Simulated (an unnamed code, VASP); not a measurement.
## SnTeS: VASP beside the unnamed code

Aim: how closely do two programs agree when they are given the same cell, functional and k mesh? The cell is taken from a series of runs on this material, whose earlier steps may have relaxed, scaled, displaced or heated it; both programs get it as it stands.

Method: plane waves, with VASP 6.6.1 beside it; LDA, in the unnamed code.

**1. The starting structure**

The cell holds 3 atoms: 1 Sn, 1 S and 1 Te. Cell: a = 3.800 Å, b = 3.800 Å, c = 20.000 Å, α = 90.0°, β = 90.0°, γ = 120.0°. Vacuum lies along c.

**2. VASP: single point, LDA**

With cell and atoms fixed, the geometry can't cause a difference; cores, projectors, grids and the points listed under the comparison can.

Lines of VASP's logs that name or quote its potential files are left out.

INCAR reads:

```
SYSTEM = SnTeS
PREC = Accurate
ENCUT = 400
EDIFF = 1E-06
NELM = 120
ISMEAR = 0
SIGMA = 0.1
LREAL = .FALSE.
ALGO = Normal
GGA = PW92
NBANDS = 19
LORBIT = 11
LWAVE = .FALSE.
LCHARG = .FALSE.
ISIF = 2
LDIPOL = .TRUE.
IDIPOL = 3
DIPOL = 0.5 0.5 0.498
LVHAR = .TRUE.
LASPH = .TRUE.
GGA_COMPAT = .FALSE.
EFERMI = MIDGAP
NELMDL = -8
```

POSCAR reads:

```
SnTeS
1.0
    3.8000000000      0.0000000000      0.0000000000
   -1.9000000000      3.2909000000      0.0000000000
    0.0000000000      0.0000000000     20.0000000000
Sn S Te
1 1 1
Direct
    0.0000000000      0.0000000000      0.5000000000
    0.3333333333      0.6666666667      0.5750000000
    0.6666666667      0.3333333333      0.4200000000
```

KPOINTS reads:

```
Automatic mesh
0
Gamma
6 6 1
0 0 0
```

Potentials, in the order of the species: Sn_d, S and Te (LDA family, release 64).

The run is started by

```sh
$ mpirun -np 1 vasp_std
```

Numbers of over 12 decimals in the logs are rounded to 6 here.

Log:

```text
[banner, memory and clock lines left out]
running    1 mpi-ranks, on    1 nodes
 distrk:  each k-point on    1 cores,    1 groups
 distr:  one band on    1 cores,    1 groups

 POSCAR found type information on POSCAR SnS Te
 POSCAR found :  3 types and       3 ions
|                                                                             |
|               ----> ADVICE to this user running VASP <----                  |
|                                                                             |
|     You enforced a specific xc type in the INCAR file but a different       |
|     [... a line on the potential file left out ...]
|     I HOPE YOU KNOW WHAT YOU ARE DOING!                                     |
|                                                                             |

 LDA part: xc-table for (Slater(with rela. corr.)+PW92), standard interpolation
 POSCAR, INCAR and KPOINTS ok, starting setup
 FFT: planning ... GRIDC
 FFT: planning ... GRID_SOFT
 FFT: planning ... GRID
 WAVECAR not read
 entering main loop
       N       E                     dE             d eps       ncg     rms          rms(c)
DAV:   1     0.158868298410E+03    0.15887E+03   -0.10274E+04   314   0.927E+02
DAV:   2     0.246810289734E+01   -0.15640E+03   -0.15374E+03   350   0.223E+02
DAV:   3    -0.129498835645E+02   -0.15418E+02   -0.15364E+02   342   0.874E+01
DAV:   4    -0.134074116162E+02   -0.45753E+00   -0.45670E+00   363   0.163E+01
DAV:   5    -0.134194144419E+02   -0.12003E-01   -0.12002E-01   398   0.235E+00
DAV:   6    -0.134195449903E+02   -0.13055E-03   -0.13055E-03   392   0.231E-01
DAV:   7    -0.134195504189E+02   -0.54286E-05   -0.54287E-05   414   0.413E-02
DAV:   8    -0.134195504963E+02   -0.77391E-07   -0.77418E-07   339   0.533E-03    0.884E+00
DAV:   9    -0.129878252561E+02    0.43173E+00   -0.21334E+00   353   0.937E+00    0.554E+00
DAV:  10    -0.129659090303E+02    0.21916E-01   -0.74863E-01   328   0.463E+00    0.216E+00
DAV:  11    -0.129541101015E+02    0.11799E-01   -0.15086E-01   323   0.200E+00    0.591E-01
DAV:  12    -0.129513393142E+02    0.27708E-02   -0.99484E-03   361   0.779E-01    0.393E-01
DAV:  13    -0.129509341901E+02    0.40512E-03   -0.52620E-03   339   0.404E-01    0.186E-01
DAV:  14    -0.129509354232E+02   -0.12331E-05   -0.11566E-03   364   0.240E-01    0.123E-01
[...]
DAV:  18    -0.129511565819E+02   -0.42157E-04   -0.36306E-06   247   0.883E-03    0.659E-03
DAV:  19    -0.129512128534E+02   -0.56271E-04   -0.81663E-06   252   0.906E-03    0.651E-03
DAV:  20    -0.129512283810E+02   -0.15528E-04   -0.32157E-06   247   0.739E-03    0.564E-03
DAV:  21    -0.129512347607E+02   -0.63797E-05   -0.83884E-07   266   0.516E-03    0.257E-03
DAV:  22    -0.129512409443E+02   -0.61836E-05   -0.19961E-07   253   0.184E-03    0.160E-03
DAV:  23    -0.129512431384E+02   -0.21941E-05   -0.51656E-08   292   0.104E-03    0.135E-03
DAV:  24    -0.129512465901E+02   -0.34517E-05   -0.20813E-07   264   0.150E-03    0.170E-03
DAV:  25    -0.129512473977E+02   -0.80759E-06   -0.44493E-08   297   0.108E-03
   1 F= -.12951247E+02 E0= -.12950381E+02  d E =-.173274E-02
```

Parts of OUTCAR (step 2):

```text
ion  position               nearest neighbor table
   1  0.000  0.000  0.500-   2 2.66   2 2.66   2 2.66   3 2.72   3 2.72   3 2.72
   2  0.333  0.667  0.575-   1 2.66   1 2.66   1 2.66
   3  0.667  0.333  0.420-   1 2.72   1 2.72   1 2.72

  LATTYP: Found a hexagonal cell.
 ALAT       =     3.8000000000
 C/A-ratio  =     5.2631578947

 Subroutine GETGRP returns: Found  6 space group operations
 (whereof  6 operations were pure point group operations)

The static configuration has the point symmetry C_3v.

 Found      7 irreducible k-points:

   k-points           NKPTS =      7   k-points in BZ     NKDIM =      7   number of bands    NBANDS=     19

   dimension x,y,z NGX =    28 NGY =   28 NGZ =  140
   dimension x,y,z NGXF=    56 NGYF=   56 NGZF=  280

   ENCUT  =  400.0 eV  29.40 Ry    5.42 a.u.   6.20  6.20 32.61*2*pi/ulx,y,z

   NELECT =      26.0000    total number of electrons

 k-points in reciprocal lattice and weights: Automatic mesh
   0.00000000  0.00000000  0.00000000       0.028
   0.16666667 -0.00000000  0.00000000       0.167
   0.33333333  0.00000000  0.00000000       0.167
   0.50000000  0.00000000  0.00000000       0.083
   0.16666667  0.16666667  0.00000000       0.167
   0.33333333  0.16666667  0.00000000       0.333
   0.33333333  0.33333333  0.00000000       0.056

 dipolmoment           0.000000      0.000000      0.081053 electrons x Angstroem

 average (electrostatic) potential at core
       1-108.9629       2 -93.4745       3 -96.8370

 E-fermi :  -2.0466

 k-point     1 :       0.0000    0.0000    0.0000
  band No.  band energies     occupation
    ...
      9      -3.6425      2.00000
     10      -3.2472      2.00000
     11      -3.2472      2.00000
     12      -2.1627      1.89951
     13      -2.1627      1.89951
     14      -0.7362      0.00000
     15       0.8812      0.00000
     16       1.8305      0.00000
     17       1.8305      0.00000
     18       2.5845      0.00000
    ...

 k-point     2 :       0.1667   -0.0000    0.0000
  band No.  band energies     occupation
    ...
      9      -4.9042      2.00000
     10      -3.8387      2.00000
     11      -3.7363      2.00000
     12      -3.4515      2.00000
     13      -2.2883      1.99937
     14      -0.2010      0.00000
     15       1.2587      0.00000
     16       2.5262      0.00000
     17       2.5832      0.00000
     18       3.2112      0.00000
    ...

 k-point     3 :       0.3333    0.0000    0.0000
  band No.  band energies     occupation
    ...
      9      -6.5655      2.00000
     10      -4.8626      2.00000
     11      -4.6624      2.00000
     12      -3.2077      2.00000
     13      -2.6022      2.00000
     14      -1.3164      0.00000
     15       1.6048      0.00000
     16       2.3669      0.00000
     17       3.2062      0.00000
     18       3.6995      0.00000
    ...

  Total        2.3459529      2.3459579      2.7076143     -0.0000000     -0.0000000      0.0000000
  in kB       15.0280143     15.0280460     17.3447923     -0.0000000     -0.0000000      0.0000000
  external PRESSURE =      15.8002842 kB  Pullay stress =       0.0000000 kB

  energy-cutoff  :      400.00
  volume of cell :      250.11
      direct lattice vectors                 reciprocal lattice vectors
     3.800000000  0.000000000  0.000000000     0.263157895  0.151934121  0.000000000
    -1.900000000  3.290900000  0.000000000     0.000000000  0.303868243  0.000000000
     0.000000000  0.000000000 20.000000000     0.000000000  0.000000000  0.050000000

 POSITION                                       TOTAL-FORCE (eV/Angst)
 -----------------------------------------------------------------------------------
      0.00000      0.00000     10.00000         0.000000     -0.000000      2.623528
     -0.00000      2.19393     11.50000        -0.000000      0.000000     -0.473608
      1.90000      1.09697      8.40000         0.000000      0.000000     -2.149920
 -----------------------------------------------------------------------------------
    total drift:                               -0.000000     -0.000028      0.000121

  FREE ENERGIE OF THE ION-ELECTRON SYSTEM (eV)
  ---------------------------------------------------
  free  energy   TOTEN  =       -12.9512473977 eV

  energy  without entropy=      -12.9495146621  energy(sigma->0) =      -12.95038103

 vacuum level on the upper side and lower side of the slab         4.251         3.078

 total charge
# of ion       s       p       d       tot
------------------------------------------
    1        1.074   1.138  10.126  12.338
    2        1.367   2.280   0.000   3.647
    3        1.397   2.085   0.044   3.526
--------------------------------------------------
tot          3.839   5.502  10.170  19.511

[... 3 further parts left out ...]
```

The run ends at a pressure of 1.58 GPa, with forces up to 2.6 eV/Å.

**3. The unnamed code: single point, LDA**

The unnamed code runs on its default PAW (the set named soft_2) files.

The same cell, functional (in two slightly different forms), mesh and smearing now go to the unnamed code, which takes its cutoff from its data sets.

input.yaml reads:

```yaml
crystal:
  lattice:
    - [3.8, 0.0, 0.0]
    - [-1.9, 3.2909, 0.0]
    - [0.0, 0.0, 20.0]
  atoms:
    - { symbol: Sn, position: [0.0, 0.0, 0.5] }
    - { symbol: S, position: [0.333333, 0.666667, 0.575] }
    - { symbol: Te, position: [0.666667, 0.333333, 0.42] }
  periodic: [true, true, false]
kpoints:
  mp_grid: { grid: [6, 6, 1] }
hamiltonian:
  xc: lda
scf:
  occupations: { method: gaussian, width: 0.1 }
output:
  forces: true
  stress: true
  eigenvalues: true
```

The run is started by

```sh
$ dft run input.yaml --threads 8 --pin off --max-ram 14336MiB --backend cpu --events-out ev --progress --plain --runs-dir out
```

Log:

```text
Warning: crystal.periodic: the lattice vector that does not repeat stood 0.000° off the slab's normal, 20.000 Å along it as the deck builds it. The run solves the slab on a vector along the normal, 30.000 Å long, with every atom where it was (on the deck's vector they left 16.90 Å outside them, and the widest stretch free of ions among them is 1.60 Å). A fractional position that the run reports is one of the run's ce [...]
Warning: the atoms were moved onto the symmetric positions of the space group found under crystal.symmetry.tolerance 1.0e-5 (fractional; no operation is sought that the atoms, as they stand in a round, miss by more than twice it, and no atom is moved by as much as it), and the run uses the moved positions. Before a round's move an operation carried an atom to 3.80e-6 Å from where it should land, the largest such dist [...]
crystal.periodic: the lattice vector that does not repeat stood 0.000° off the slab's normal, 20.000 Å along it as the deck builds it. The run solves the slab on a vector along the normal, 30.000 Å long, with every atom where it was (on the deck's vector they left 16.90 Å outside them, and the widest stretch free of ions among them is 1.60 Å). A fractional position that the run reports is one of the run's cell, which [...]
Engine: dft, aarch64-unknown-linux-gnu
Pseudopotentials: kind: paw
Pseudopotential: Sn, paw, valence charge 14, recommended cutoff 420 eV (normal), Sn.paw
Pseudopotential: S, paw, valence charge 6, recommended cutoff 420 eV (normal), S.paw
Pseudopotential: Te, paw, valence charge 16, recommended cutoff 420 eV (normal), Te.paw
Functional definition: SPW92
  exchange = slater_x
  correlation = pw_c
Crystal: 3 atoms, lattice volume = 375.163 Å³
Basis set: ecut = 420 eV, 7313 PW (Γ)
Bands: 22, of which v1, the nominal top of the filled ones, is band 18 counted from 1 (17 counted from 0)
Symmetry: 6 space group operations
Space group: P3m1 (ITA 156), of the structure as read, at distance tolerance 7.2e-5 Å
k-points: 7 of 36 (time reversal used)
Non-local potential: Sn, projectors of the file, l = 0: 2, l = 1: 2, l = 2: 2, l = 3: 2
Non-local potential: S, projectors of the file, l = 0: 2, l = 1: 2, l = 2: 2
Non-local potential: Te, projectors of the file, l = 0: 2, l = 1: 2, l = 2: 2, l = 3: 2
PAW form: soft (Blöchl's): semilocal exchange-correlation on the pseudo side does not see the compensation charge
PAW frozen core: Sn, regenerated for the run's functional, and the local potential with it (the file was generated under x = pbe(κ = 0.804, μ = 0.219515), c = pbe(β = 0.066725))
PAW frozen core: S, regenerated for the run's functional, and the local potential with it (the file was generated under x = pbe(κ = 0.804, μ = 0.219515), c = pbe(β = 0.066725))
PAW frozen core: Te, regenerated for the run's functional, and the local potential with it (the file was generated under x = pbe(κ = 0.804, μ = 0.219515), c = pbe(β = 0.066725))
PAW one-centre angular grid: Sn, 590 points (default); XC on 64 Gauss nodes
PAW one-centre angular grid: S, 110 points (default); XC on 64 Gauss nodes
PAW one-centre angular grid: Te, 590 points (default); XC on 64 Gauss nodes
Initial density: superposition of atomic densities (neutral atoms: chi_scale 0, normalization atom), corrected by the library's trained network
Initial wavefunctions: pseudopotential atomic-orbital guess
Functional: x = slater, c = lda
SCF iter   1: F=—  HF=-13576.282951 eV  |F-HF|=—  |Δ(HF+E_count)|=         —  Δρ=3.70e-3  dr2=2.21e-1  ethr=1.77e-3  ⟨swp⟩=16.7  Hψ=1373  notcnv=0
preconditioner: auto → none  [insulator: Δε(μ)=0.359 eV  Ē_g=9.036 eV  σ=0.100 eV  W_gap=0.99  n_scr=16 (ndim 8)  ℏωp=7.7 eV  f_vac=0.765  D(μ)=0.08/eV (n_scr^D=0)  ε∞_Penn≈1.7]
SCF iter   2: F=—  HF=-13576.580077 eV  |F-HF|=—  |Δ(HF+E_count)|=   2.97e-1  Δρ=8.02e-3  dr2=3.58e0  ethr=6.14e-4  ⟨swp⟩=6.4  Hψ=449  notcnv=0  recentre
preconditioner: auto → LDOS  [insulator: Δε(μ)=0.247 eV  Ē_g=9.201 eV  σ=0.100 eV  W_gap=0.76  n_scr=16 (ndim 8)  ℏωp=7.7 eV  f_vac=0.764  D(μ)=1.23/eV (n_scr^D=6)  ε∞_Penn≈1.7  β→1.0]
SCF iter   3: F=—  HF=-13576.261537 eV  |F-HF|=—  |Δ(HF+E_count)|=   3.19e-1  Δρ=2.17e-3  dr2=5.67e-2  ethr=6.14e-4  ⟨swp⟩=5.9  Hψ=437  notcnv=0
SCF iter   4: F=—  HF=-13576.255958 eV  |F-HF|=—  |Δ(HF+E_count)|=   5.58e-3  Δρ=8.88e-4  dr2=6.39e-3  ethr=1.58e-4  ⟨swp⟩=3.1  Hψ=353  notcnv=0
SCF iter   5: F=—  HF=-13576.254342 eV  |F-HF|=—  |Δ(HF+E_count)|=   1.62e-3  Δρ=2.88e-4  dr2=2.89e-4  ethr=1.78e-5  ⟨swp⟩=2.9  Hψ=307  notcnv=0
SCF iter   6: F=—  HF=-13576.254381 eV  |F-HF|=—  |Δ(HF+E_count)|=   3.90e-5  Δρ=2.47e-4  dr2=3.36e-4  ethr=8.02e-7  ⟨swp⟩=3.3  Hψ=339  notcnv=0
SCF iter   7: F=—  HF=-13576.254278 eV  |F-HF|=—  |Δ(HF+E_count)|=   1.03e-4  Δρ=5.18e-5  dr2=1.14e-5  ethr=8.02e-7  ⟨swp⟩=2.7  Hψ=313  notcnv=0
SCF iter   8: F=—  HF=-13576.254315 eV  |F-HF|=—  |Δ(HF+E_count)|=   3.77e-5  Δρ=1.57e-5  dr2=2.09e-6  ethr=3.15e-8  ⟨swp⟩=3.4  Hψ=344  notcnv=0
SCF iter   9: F=-13576.254315 eV  HF=-13576.254315 eV  |F-HF|=1.21e-8  |Δ(HF+E_count)|=   2.58e-7  Δρ=1.70e-6  dr2=9.15e-9  ethr=2.78e-10  ⟨swp⟩=10.4  Hψ=1098  notcnv=0
SCF 1 converged in 9 iterations: F = -13576.254315 eV  dr2 = 9.15e-9
  greatest PAW one-centre occupation: 0.999 electrons in one spin orbital (limit 2), on the Te atom at site 2 (counted from 0), in its partial waves of l = 2
SCF converged after 9 iterations
Free energy (F): -13576.254315 eV
Harris-Foulkes:  -13576.254315 eV  (|F-HF|=1.21e-8)
Internal energy: -13576.252347 eV  (E = F + TS)
E sigma→0 (E₀):  -13576.253331 eV
Entropy (-TS):   -0.001968 eV (-0.656 meV/atom)
Fermi energy:    -5.714554 eV
--- Per-component energies (eV) ---
  E_band       = -870.254265
  E_kinetic    = 480.343150
  E_local      = -59047.870485  (includes V_loc(G=0)·N_el)
  E_nonlocal   = -300.990907
  E_hartree    = 29520.200947
  E_xc         = -598.697433
  E_vxc        = -291.080468  (∫ρ·V_xc dr)
  E_paw        = -9078.827430  (= ΣΔE_a)
  E_vpaw       = -751.058875  (= ΣTr[D̂ρ^β])
  E_aug_tail   = -0.000200  (compensation charges beyond the density's cutoff)
  E_ewald      = 25448.333254
  E_core_change = 1.256757  (= ΣΔE_core)
  E_smearing   = -0.001968  (= −TS)
  E_closure    = 0.000000  (closes the sum)
  Σ components = -13576.254315   (vs F -13576.254315, Δ=0.00e0)
--- Forces (eV/Å), atoms counted from 1 ---
  atom   1  Sn     0.00000000    -0.00000000     2.57008118
  atom   2  S      0.00000000     0.00000000    -0.47103908
  atom   3  Te    -0.00000000     0.00000000    -2.09991567
  max |Σ_I F_I| component: 8.74e-4 eV/Å
--- 2D stress c σ (N/m, compression-positive) ---
        2.922363       0.000000       0.000000
        0.000000       2.922363       0.000000
        0.000000       0.000000       0.000000
  P = ½ c Tr σ = 2.9224 N/m
--- Band table (eV; the first three rows and the last of 7) ---
  k-point 0: bands = [... 14 lower, -6.9087, -6.9087, -5.8253, -5.8253, -4.4269, -2.7802, -1.8212, -1.8212]
  k-point 1: bands = [... 14 lower, -7.4977, -7.4005, -7.1132, -5.9516, -3.8823, -2.4036, -1.1314, -1.0852]
  k-point 2: bands = [... 14 lower, -8.5267, -8.3188, -6.8713, -6.2657, -4.9918, -2.0525, -1.2776, -0.4540]
  k-point 6: bands = [... 14 lower, -9.8366, -9.7100, -7.1367, -6.8632, -4.3854, -1.5041, -0.3075, 0.0620]
```

It took 1.6 s on 8 threads of Arm Neoverse V2, shared host.

**4. Differences**

Known differences besides the potentials themselves: the unnamed code cuts the interaction across the vacuum, VASP repeats the sheet with a dipole correction (LDIPOL); the data sets hold 36 valence electrons in the unnamed code (on its default PAW (the set named soft_2) files) and 26 in VASP; the cutoff is 420 eV in the unnamed code and 400 eV in VASP; VASP's log shows a relativistic correction to its local exchange, the unnamed code's none. Total energies have different zeros and are not compared.

Compared:

| quantity | unnamed code | VASP | difference |
| --- | --- | --- | --- |
| gap on the k mesh (eV) | 0.235 | 0.245 | -0.010 |

Forces (eV/Å; atoms numbered as in POSCAR):

| atom | unnamed code x, y, z | VASP x, y, z |
| --- | --- | --- |
| Sn1 | 0.000, 0.000, 2.570 | 0.000, 0.000, 2.624 |
| S2 | 0.000, 0.000, -0.471 | 0.000, 0.000, -0.474 |
| Te3 | 0.000, 0.000, -2.100 | 0.000, 0.000, -2.150 |

The forces differ by 24 meV/Å r.m.s., which is 2.1 % of the r.m.s. force of 1.142 eV/Å (both taken over all components). A gap on the mesh is an upper bound, since the band edges may lie between its points. Where the cell holds vacuum, a pressure given here is an average over it and none of the material.

**5. Results**

| Property | Result |
| --- | --- |
| r.m.s. force difference (single point, LDA) | 2.1 % of the r.m.s. force |

The r.m.s. force difference is 2.1 % of the r.m.s. force (single point, LDA), within the 3 % picked in this series as the mark of a large difference. The data sets hold unlike numbers of valence electrons (36 in the unnamed code and 26 in VASP), so part of the differences may come from the potentials. Such differences can come from data sets, numerical settings and the points named under the comparisons, not from the functional's error against experiment.

[Lines on the potential files, build, host, timing and source positions are cut from VASP's logs without a mark.]

[Logs are printed without paths, hosts, clocks, repeated set-up lines and the standing remarks that a program may print on its own settings, such as how far it seeks lower states.]

[Hosts, paths, dates, database ids (printed as entryN), source tags and the programs' standing remarks are cut or masked in the printed files.]

[VASP runs that did not converge can be left out without a line of their own.]
